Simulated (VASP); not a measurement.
VASP runs on Ni₃Sb (space group Pmmn) share one base input (LDA (Ceperley-Alder, Perdew-Zunger), plane waves, VASP's LDA PAW potentials (set 64)) and change the settings named in each case.

POSCAR:
```
Ni3Sb
1
    4.3010000000     0.0000000000     0.0000000000
    0.0000000000     5.3500000000     0.0000000000
    0.0000000000     0.0000000000     4.5260000000
Sb Ni
2 6
Direct
  0.0000000000   0.0000000000   0.6700000000
  0.5000000000   0.5000000000   0.3300000000
  0.0000000000   0.2500000000   0.1670000000
  0.0000000000   0.7500000000   0.1670000000
  0.5000000000   0.7500000000   0.8330000000
  0.5000000000   0.2500000000   0.8330000000
  0.5000000000   0.0000000000   0.3300000000
  0.0000000000   0.5000000000   0.6700000000
```

INCAR:
```
SYSTEM = Ni3Sb
PREC = Accurate
ENCUT = 300
EDIFF = 1E-6
NELM = 100
ALGO = Normal
LREAL = .FALSE.
LASPH = .TRUE.
ISMEAR = -1
SIGMA = 0.1
LMAXMIX = 4
LWAVE = .FALSE.
LCHARG = .FALSE.
ISIF = 2
ISPIN = 2
MAGMOM = 0.0 0.0 2.0 2.0 2.0 2.0 2.0 2.0
LORBIT = 11
```

File KPOINTS:
```
Automatic mesh
0
Gamma
3 3 3
0 0 0
```

POTCAR, in this order: Sb Ni (LDA.64 set). Program: vasp_std.

```json
[
 {"change": "base run", "E(σ→0) (eV/atom)": "-6.2962", "pressure (GPa)": "-12.76", "−TS (eV)": "-0.2391"},
 {"change": "GGA = PS, POTCAR Sb Ni (PBE.64 set)", "E(σ→0) (eV/atom)": "-5.9124", "pressure (GPa)": "-7.58", "−TS (eV)": "-0.2433"},
 {"change": "GGA_COMPAT = .FALSE., ISPIN removed, LNONCOLLINEAR = .TRUE., LSORBIT = .TRUE., MAGMOM = 0.0 0.0 0.0 0.0 0.0 0.0 0.0 0.0 2.0 0.0 0.0 2.0 0.0 0.0 2.0 0.0 0.0 2.0 0.0 0.0 2.0 0.0 0.0 2.0, program vasp_ncl", "E(σ→0) (eV/atom)": "-6.3164", "pressure (GPa)": "___", "−TS (eV)": "___"},
 {"change": "KPOINTS 2×2×2 Γ-centred mesh", "E(σ→0) (eV/atom)": "-6.3344", "pressure (GPa)": "___", "−TS (eV)": "___"}
]
```

Q: What belongs in the gaps?

A: 
- KPOINTS 2×2×2 Γ-centred mesh, pressure (GPa): -13.79
- KPOINTS 2×2×2 Γ-centred mesh, −TS (eV): -0.1680
- GGA_COMPAT = .FALSE., ISPIN removed, LNONCOLLINEAR = .TRUE., LSORBIT = .TRUE., MAGMOM = 0.0 0.0 0.0 0.0 0.0 0.0 0.0 0.0 2.0 0.0 0.0 2.0 0.0 0.0 2.0 0.0 0.0 2.0 0.0 0.0 2.0 0.0 0.0 2.0, program vasp_ncl, pressure (GPa): -12.72
- GGA_COMPAT = .FALSE., ISPIN removed, LNONCOLLINEAR = .TRUE., LSORBIT = .TRUE., MAGMOM = 0.0 0.0 0.0 0.0 0.0 0.0 0.0 0.0 2.0 0.0 0.0 2.0 0.0 0.0 2.0 0.0 0.0 2.0 0.0 0.0 2.0 0.0 0.0 2.0, program vasp_ncl, −TS (eV): -0.2404

Energies of different potentials or functionals have different zeros.  Unless said otherwise, spin-orbit coupling is left out, though it shifts the bands of the heavy elements here. At 300 eV the pressure can carry a Pulay error. Both k-meshes are coarse for a metal: pressure and −TS move far more between them than with spin-orbit coupling, so their absolute values aren't converged. In the base run the starting moments on Ni vanish.

Left out are runs that ran out of time, are held back, or changed the cell or the kind of run, fixed moments of cells without a moment, rows past the twelfth, gaps on odd meshes, pressures of charged cells and columns that move by less than the noise.

The structure comes from a measured Ni3Sb entry of the Crystallography Open Database, whose conditions weren't checked. The cell was not relaxed at this level.
